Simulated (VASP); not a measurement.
All values below come from PBE GGA with D3 dispersion (Becke-Johnson damping), VASP's PBE PAW potentials (set 64) (plane waves; VASP).

Input for VASP

### KPOINTS
```
k-points along high-symmetry lines
15
Line-mode
Reciprocal
  0.000000   0.000000   0.000000 ! GAMMA
 -0.500000  -0.500000   0.000000 ! X

 -0.500000  -0.500000   0.000000 ! X
 -0.375000  -0.375000   0.250000 ! U

 -0.375000  -0.000000   0.375000 ! K
  0.000000   0.000000   0.000000 ! GAMMA

  0.000000   0.000000   0.000000 ! GAMMA
 -0.000000  -0.000000   0.500000 ! L

 -0.000000  -0.000000   0.500000 ! L
 -0.500000  -0.250000   0.250000 ! W

 -0.500000  -0.250000   0.250000 ! W
 -0.500000  -0.500000   0.000000 ! X
```

### INCAR
```
SYSTEM = GaSb
PREC = Accurate
ENCUT = 520
EDIFF = 1E-7
NELM = 100
ALGO = Normal
LREAL = .FALSE.
LASPH = .TRUE.
ISMEAR = 0
SIGMA = 0.05
GGA = PE
IVDW = 12
LMAXMIX = 4
LWAVE = .FALSE.
LCHARG = .FALSE.
LORBIT = 11
ICHARG = 11
```

POSCAR:
```
GaSb
3.0674510
  0.0000000000   1.0000000616   1.0000000616
  1.0000000616   0.0000000000   1.0000000616
  1.0000000616   1.0000000616   0.0000000000
Ga Sb
1 1
Cart
  0.0000000000   0.0000000000   0.0000000000
  0.5000000308   0.5000000308   0.5000000308
```

POTCAR, in this order: Ga_d Sb (PBE.64 set). Program: vasp_std. Read from the step before: CHGCAR.

The resulting files:

### OSZICAR
```
       N       E                     dE             d eps       ncg     rms          rms(c)
DAV:   1     0.786408232431E+02    0.78641E+02   -0.88656E+03  2380   0.169E+03
DAV:   2     0.112129854612E+00   -0.78529E+02   -0.76000E+02  2540   0.312E+02
DAV:   3    -0.572632146042E+01   -0.58385E+01   -0.56819E+01  2915   0.717E+01
DAV:   4    -0.583490510823E+01   -0.10858E+00   -0.10773E+00  2773   0.108E+01
DAV:   5    -0.583772492867E+01   -0.28198E-02   -0.28195E-02  3003   0.155E+00
DAV:   6    -0.583785880879E+01   -0.13388E-03   -0.13388E-03  3238   0.288E-01
DAV:   7    -0.583785946256E+01   -0.65377E-06   -0.65290E-06  3032   0.219E-02
DAV:   8    -0.583785947256E+01   -0.99953E-08   -0.10386E-07  2205   0.294E-03
   1 F= -.64968057E+01 E0= -.64951987E+01  d E =-.321403E-02
```

**OUTCAR**
```
 val. band max:        4.7846773043   @ k =   0.0000   0.0000   0.0000

 cond. band min:       5.1715208562   @ k =   0.0000   0.0000   0.5000



 k-point     1 :       0.0000    0.0000    0.0000
  band No.  band energies     occupation
      1     -10.2316      2.00000
      2     -10.2316      2.00000
      3     -10.2316      2.00000
      4     -10.1832      2.00000
      5     -10.1832      2.00000
      6      -6.6343      2.00000
      7       4.7626      1.79697
      8       4.7847      1.48403
      9       4.7847      1.48401
     10       4.7847      1.48401
     11       7.5639      0.00000
     12       7.5639      0.00000
     13       7.5639      0.00000

 k-point     2 :      -0.0357   -0.0357    0.0000
  band No.  band energies     occupation
      1     -10.2323      2.00000
      2     -10.2313      2.00000
      3     -10.2313      2.00000
      4     -10.1833      2.00000
      5     -10.1831      2.00000
      6      -6.6169      2.00000
      7       4.1840      2.00000
      8       4.7117      1.99333
      9       4.7117      1.99333
     10       5.3500      0.00000
     11       7.5086      0.00000
     12       7.6591      0.00000
     13       7.6591      0.00000

 k-point     3 :      -0.0714   -0.0714    0.0000
  band No.  band energies     occupation
      1     -10.2341      2.00000
      2     -10.2305      2.00000
      3     -10.2305      2.00000
      4     -10.1836      2.00000
      5     -10.1830      2.00000
      6      -6.5648      2.00000
      7       3.5919      2.00000
      8       4.5192      2.00000
      9       4.5192      2.00000
     10       5.8891      0.00000
     11       7.3741      0.00000
     12       7.9183      0.00000
     13       7.9183      0.00000

 k-point     4 :      -0.1071   -0.1071    0.0000
  band No.  band energies     occupation
      1     -10.2370      2.00000
      2     -10.2291      2.00000
      3     -10.2291      2.00000
      4     -10.1841      2.00000
...
```

The density is held fixed in this step, so its total energy and stress have no physical meaning. Unless said otherwise, spin-orbit coupling is left out, though it shifts the bands of the heavy elements here.

The compound is GaSb in the zinc blende structure. It was relaxed first. The band edges printed at the top of OUTCAR don't give a real gap: 18 electrons fill nine bands, and bands 8 to 10 are degenerate at Γ, so the gap is zero at this level. The single s-like state (band 7) has fallen below these three, whereas real GaSb is a semiconductor with that state above them.
